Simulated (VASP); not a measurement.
Method: LDA (Ceperley-Alder, Perdew-Zunger), VASP's LDA PAW potentials (set 64) (plane waves; VASP).

A VASP calculation is set up with these files.

### INCAR
```
SYSTEM = HfN
PREC = Accurate; ENCUT = 520; LREAL = .False.
LASPH = .True.; ICHARG = 11
EDIFF = 1E-7; NELM = 100; ALGO = Normal
LMAXMIX = 6
ISMEAR = 0; SIGMA = 0.05
LWAVE = .False.; LCHARG = .False.; LORBIT = 11
```

### POSCAR
```
HfN
1
    0.0000000000     2.2311148786     2.2311148786
    2.2311148786     0.0000000000     2.2311148786
    2.2311148786     2.2311148786     0.0000000000
Hf N
1 1
Direct
  0.0000000000   0.0000000000   0.0000000000
  0.5000000000   0.5000000000   0.5000000000
```

KPOINTS:
```
k-points along high-symmetry lines
15
Line-mode
Reciprocal
  0.000000   0.000000   0.000000 ! GAMMA
  0.500000   0.000000   0.500000 ! X

  0.500000   0.000000   0.500000 ! X
  0.625000   0.250000   0.625000 ! U

  0.375000   0.375000   0.750000 ! K
  0.000000   0.000000   0.000000 ! GAMMA

  0.000000   0.000000   0.000000 ! GAMMA
  0.500000   0.500000   0.500000 ! L

  0.500000   0.500000   0.500000 ! L
  0.500000   0.250000   0.750000 ! W

  0.500000   0.250000   0.750000 ! W
  0.500000   0.000000   0.500000 ! X
```

POTCAR, in this order: Hf_pv N (LDA.64 set). Program: vasp_std. Read from the step before: CHGCAR.

What VASP printed:

OUTCAR:
```
 ion  position               nearest neighbor table
   1  0.000  0.000  0.000-   2 2.23   2 2.23   2 2.23   2 2.23   2 2.23   2 2.23
   2  0.500  0.500  0.500-   1 2.23   1 2.23   1 2.23   1 2.23   1 2.23   1 2.23
  LATTYP: Found a face centered cubic cell.
 ALAT       =     4.4622297572
 Subroutine PRICEL returns:
 Original cell was already a primitive cell.
 Subroutine GETGRP returns: Found 48 space group operations
The static configuration has the point symmetry O_h .
The dynamic configuration has the point symmetry O_h .
 Subroutine INISYM returns: Found 48 space group operations
   k-points           NKPTS =     90   k-points in BZ     NKDIM =     90   number of bands    NBANDS=     11
   number of dos      NEDOS =    301   number of ions     NIONS =      2
   total plane-waves  NPLWV =  13824
   dimension x,y,z NGX =    24 NGY =   24 NGZ =   24
   dimension x,y,z NGXF=    48 NGYF=   48 NGZF=   48
   ions per type =               1   1
   PREC   = accura    normal or accurate (medium, high low for compatibility)
   ISTART =      0    job   : 0-new  1-cont  2-samecut
   ICHARG =     11    charge: 1-file 2-atom 10-const
   ISPIN  =      1    spin polarized calculation?
   LNONCOLLINEAR =      F non collinear calculations
   LSORBIT =      F    spin-orbit coupling
   INIWAV =      1    electr: 0-lowe 1-rand  2-diag
   ENCUT  =  520.0 eV  38.22 Ry    6.18 a.u.   5.87  5.87  5.87*2*pi/ulx,y,z
   NELM   =    100;   NELMIN=  2; NELMDL= -5     # of ELM steps
   EDIFF  = 0.1E-06   stopping-criterion for ELM
   LREAL  =      F    real-space projection
   NLSPLINE    = F    spline interpolate recip. space projectors
   LMAXMIX     =    6 max onsite mixed and CHGCAR
   VOSKOWN=      0    Vosko Wilk Nusair interpolation
   EDIFFG = 0.1E-05   stopping-criterion for IOM
   NSW    =      0    number of steps for IOM
   NBLOCK =      1;   KBLOCK =      1    inner block; outer block
   IBRION =     -1    ionic relax: 0-MD 1-quasi-New 2-CG
   NFREE  =      0    steps in history (QN), initial steepest desc. (CG)
   ISIF   =      2    stress and relaxation
   ISYM   =      2    0-nonsym 1-usesym 2-fastsym
   TEIN   =    0.0    initial temperature
   TEBEG  =    0.0;   TEEND  =   0.0 temperature during run
...
```

OSZICAR:
```
       N       E                     dE             d eps       ncg     rms          rms(c)
DAV:   1     0.362892468182E+02    0.36289E+02   -0.83814E+03  1980   0.129E+03
DAV:   2    -0.194014658337E+02   -0.55691E+02   -0.51424E+02  2554   0.242E+02
DAV:   3    -0.215401555770E+02   -0.21387E+01   -0.20601E+01  2666   0.352E+01
DAV:   4    -0.215696708689E+02   -0.29515E-01   -0.29084E-01  2518   0.353E+00
DAV:   5    -0.215703340543E+02   -0.66319E-03   -0.66064E-03  2562   0.393E-01
DAV:   6    -0.215703540823E+02   -0.20028E-04   -0.20026E-04  2647   0.486E-02
DAV:   7    -0.215703544890E+02   -0.40671E-06   -0.40672E-06  2504   0.676E-03
DAV:   8    -0.215703545015E+02   -0.12501E-07   -0.12182E-07  1886   0.108E-03
   1 F= -.21570355E+02 E0= -.21568679E+02  d E =-.335065E-02
```

File OUTCAR:
```
 val. band max:        8.0488468159   @ k =   0.0357   0.0000   0.0357

 cond. band min:       8.1229573174   @ k =   0.0000   0.0000   0.0000



 k-point     1 :       0.0000    0.0000    0.0000
  band No.  band energies     occupation
      1     -22.2547      2.00000
      2     -22.2547      2.00000
      3     -22.2547      2.00000
      4      -8.9147      2.00000
      5       5.5453      2.00000
      6       5.5453      2.00000
      7       5.5453      2.00000
      8       8.1230      0.81290
      9       8.1230      0.81290
     10       8.1230      0.81290
     11      10.5357      0.00000

 k-point     2 :       0.0357    0.0000    0.0357
  band No.  band energies     occupation
      1     -22.2700      2.00000
      2     -22.2593      2.00000
      3     -22.2593      2.00000
      4      -8.8707      2.00000
      5       5.2622      2.00000
      6       5.4802      2.00000
      7       5.4802      2.00000
      8       8.0488      1.93704
      9       8.2578      0.00005
     10       8.2578      0.00005
     11      10.5600      0.00000

 k-point     3 :       0.0714    0.0000    0.0714
  band No.  band energies     occupation
      1     -22.3144      2.00000
      2     -22.2728      2.00000
      3     -22.2728      2.00000
      4      -8.7435      2.00000
      5       4.5925      2.00000
      6       5.3221      2.00000
      7       5.3221      2.00000
      8       7.8397      2.00000
      9       8.6230      0.00000
     10       8.6230      0.00000
     11      10.6263      0.00000

 k-point     4 :       0.1071    0.0000    0.1071
  band No.  band energies     occupation
      1     -22.3838      2.00000
      2     -22.2947      2.00000
      3     -22.2947      2.00000
      4      -8.5474      2.00000
      5       3.8005      2.00000
      6       5.1355      2.00000
      7       5.1355      2.00000
      8       7.5281      2.00000
      9       9.1465      0.00000
     10       9.1465      0.00000
...
```

The density is held fixed in this step, so its total energy and stress have no physical meaning. The occupations come from filling the bands at the path's k-points alone, so they and the Fermi level they imply aren't those of a full mesh, and the printed "val. band max" and "cond. band min" don't bound a gap in this metal. Unless said otherwise, spin-orbit coupling is left out, though it shifts the bands of the heavy elements here.

The structure comes from a computed database's HfN entry (Fm-3m); how it stands against other phases isn't given here. It was relaxed first. The electron count is odd and the run is not spin-polarised, which forces a metal.
